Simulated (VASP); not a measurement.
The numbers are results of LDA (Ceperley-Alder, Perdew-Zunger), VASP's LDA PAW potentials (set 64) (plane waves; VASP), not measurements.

Input for VASP

File POSCAR:
```
PtTe2
1.0
  1.9735054499  -3.4182108849   0.0000000000
  1.9735054499   3.4182108849   0.0000000000
  0.0000000000   0.0000000000   4.7810360426
Te Pt
2 1
Cart
  1.9735054499   1.1394059071   1.3248872007
  1.9735054499  -1.1394059071   3.4561488419
  0.0000000000   0.0000000000   0.0000000000
```

**KPOINTS**
```
Automatic mesh
0
Gamma
9 9 7
0 0 0
```

### INCAR
```
SYSTEM = PtTe2
PREC = Accurate
ENCUT = 500
EDIFF = 1E-6
NELM = 100
ALGO = Normal
LREAL = .FALSE.
LASPH = .TRUE.
ISMEAR = 1
SIGMA = 0.1
LMAXMIX = 6
LWAVE = .FALSE.
LCHARG = .FALSE.
IBRION = 2
ISIF = 3
NSW = 40
EDIFFG = -0.02
PSTRESS = 100
```

POTCAR, in this order: Te Pt (LDA.64 set). Program: vasp_std.

Output of the run:

OUTCAR:
```
 ion  position               nearest neighbor table
   1  0.333  0.667  0.277-   3 2.64   3 2.64   3 2.64   2 3.12   2 3.12   2 3.12   2 3.49   2 3.49
                             2 3.49
   2  0.667  0.333  0.723-   3 2.64   3 2.64   3 2.64   1 3.12   1 3.12   1 3.12   1 3.49   1 3.49
                             1 3.49
   3  0.000  0.000  0.000-   1 2.64   2 2.64   2 2.64   1 2.64   2 2.64   1 2.64
  LATTYP: Found a hexagonal cell.
 ALAT       =     3.9470101868
 C/A-ratio  =     1.2113057267
 Subroutine PRICEL returns:
 Original cell was already a primitive cell.
 Subroutine GETGRP returns: Found 12 space group operations
The static configuration has the point symmetry D_3d.
The dynamic configuration has the point symmetry D_3d.
 Subroutine INISYM returns: Found 12 space group operations
 Subroutine IBZKPT returns following result:
 Found     69 irreducible k-points:

 Following reciprocal coordinates:
            Coordinates               Weight
  0.000000  0.000000  0.000000      1.000000
  0.111111 -0.000000  0.000000      6.000000
  0.222222  0.000000  0.000000      6.000000
  0.333333  0.000000  0.000000      6.000000
  0.444444  0.000000  0.000000      6.000000
  0.111111  0.111111  0.000000      6.000000
  0.222222  0.111111  0.000000     12.000000
  0.333333  0.111111  0.000000     12.000000
  0.444444  0.111111  0.000000      6.000000
  0.222222  0.222222  0.000000      6.000000
  0.333333  0.222222  0.000000     12.000000
  0.333333  0.333333  0.000000      2.000000
  0.000000  0.000000  0.142857      2.000000
  0.111111 -0.000000  0.142857      6.000000
 -0.000000  0.111111  0.142857      6.000000
  0.222222  0.000000  0.142857      6.000000
  0.000000  0.222222  0.142857      6.000000
  0.333333  0.000000  0.142857      6.000000
  0.000000  0.333333  0.142857      6.000000
  0.444444  0.000000  0.142857      6.000000
...
```

OSZICAR:
```
       N       E                     dE             d eps       ncg     rms          rms(c)
DAV:   1     0.108330554388E+03    0.10833E+03   -0.94640E+03  2094   0.123E+03
DAV:   2    -0.121919399691E+02   -0.12052E+03   -0.11768E+03  2609   0.222E+02
DAV:   3    -0.165860845687E+02   -0.43941E+01   -0.43600E+01  2567   0.452E+01
DAV:   4    -0.166373543052E+02   -0.51270E-01   -0.51260E-01  2622   0.537E+00
DAV:   5    -0.166382987169E+02   -0.94441E-03   -0.94440E-03  2658   0.649E-01    0.160E+01
DAV:   6    -0.163286892439E+02    0.30961E+00   -0.20906E+00  2154   0.134E+01    0.103E+01
DAV:   7    -0.162357924187E+02    0.92897E-01   -0.59566E-01  2133   0.792E+00    0.405E+00
DAV:   8    -0.161976472608E+02    0.38145E-01   -0.86855E-02  2294   0.284E+00    0.915E-01
DAV:   9    -0.161964845606E+02    0.11627E-02   -0.92271E-03  2406   0.799E-01    0.387E-01
DAV:  10    -0.161964267759E+02    0.57785E-04   -0.96784E-04  2455   0.259E-01    0.765E-02
DAV:  11    -0.161964081672E+02    0.18609E-04   -0.13502E-04  2301   0.106E-01    0.317E-02
DAV:  12    -0.161964073415E+02    0.82565E-06   -0.11894E-05  2399   0.310E-02    0.296E-02
DAV:  13    -0.161964066994E+02    0.64209E-06   -0.11836E-06  1252   0.806E-03
   1 F= -.12170362E+02 E0= -.12169967E+02  d E =-.121704E+02
       N       E                     dE             d eps       ncg     rms          rms(c)
DAV:   1    -0.161965437715E+02   -0.13643E-03   -0.60740E-03  2133   0.543E-01    0.434E-02
DAV:   2    -0.161965006301E+02    0.43141E-04   -0.26879E-04  2637   0.128E-01    0.362E-02
DAV:   3    -0.161964912851E+02    0.93450E-05   -0.38450E-05  2224   0.563E-02    0.163E-02
DAV:   4    -0.161964878000E+02    0.34851E-05   -0.73655E-06  2546   0.207E-02    0.667E-03
DAV:   5    -0.161964876071E+02    0.19284E-06   -0.10805E-06  1112   0.858E-03
   2 F= -.12170506E+02 E0= -.12170145E+02  d E =-.143800E-03
```

OUTCAR:
```
------------------------ aborting loop because EDIFF is reached ----------------------------------------
  FORCE on cell =-STRESS in cart. coord.  units (eV):
  Direction    XX          YY          ZZ          XY          YZ          ZX
  --------------------------------------------------------------------------------------
  Total        3.9761348      3.9761327      4.0152496      0.0000000      0.0000000     -0.0000000
  in kB       98.7618626     98.7618089     99.7334216      0.0000000      0.0000000     -0.0000000
  external PRESSURE =      -0.9143023 kB  Pullay stress =     100.0000000 kB
  volume of cell :       64.50
      direct lattice vectors                 reciprocal lattice vectors
     1.972746302 -3.416895896  0.000000000     0.253453776 -0.146331646  0.000000000
     1.972746302  3.416895896  0.000000000     0.253453776  0.146331646  0.000000000
    -0.000000000  0.000000000  4.784641813     0.000000000  0.000000000  0.209002061
  FREE ENERGIE OF THE ION-ELECTRON SYSTEM (eV)
  ---------------------------------------------------
  free  energy   TOTEN  =       -16.1964876071 eV

  energy  without entropy=      -16.1954045902  energy(sigma->0) =      -16.19612660
  enthalpy is  TOTEN    =       -12.1705056015 eV   P V=        4.0259820057

 reached required accuracy - stopping structural energy minimisation
```
(Selected blocks of OUTCAR.)

**CONTCAR**
```
PtTe2
   1.00000000000000
     1.9727463015190985   -3.4168958956739077    0.0000000000000000
     1.9727463015190985    3.4168958956739077    0.0000000000000000
    -0.0000000000000000    0.0000000000000000    4.7846418126137120
  Te              Pt
     2     1
Direct
     0.3333330000000032    0.6666669999999968    0.2775218033591292
     0.6666669999999968    0.3333330000000032    0.7224781966408708
     0.0000000000000000    1.0000000000000000    0.0000000000000000
```

The compound is PtTe2 in the 1T layered structure. This run relaxes it under an external pressure of 10 GPa. Symmetry was kept, so distortions that lower it aren't found.
